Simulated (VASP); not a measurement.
For cubic LiCl (space group Fm-3m), PBE GGA, VASP's PBE PAW potentials (set 64) (VASP) gives ε∞ = 3.10, a static ε₀ = 9.14 and a transverse optical mode at 246 cm⁻¹.

Question: Estimate the longitudinal optical frequency at Γ.

Answer: By the Lyddane-Sachs-Teller relation, ω_LO = ω_TO √(ε₀/ε∞) = 246 × √(9.14/3.10) = 422 cm⁻¹.

The structure comes from a computed database's LiCl entry; how it stands against other phases isn't given here. The cell was not relaxed at this level: at a = 4.96 Å it is compressed, so the transverse mode is stiffer and ε₀ smaller than at the PBE equilibrium volume. The run is one of a series of settings (EDIFF = 1E-8, IBRION = 8, LEPSILON = .TRUE., NSW = 1 against the base run), some of them coarse on purpose.
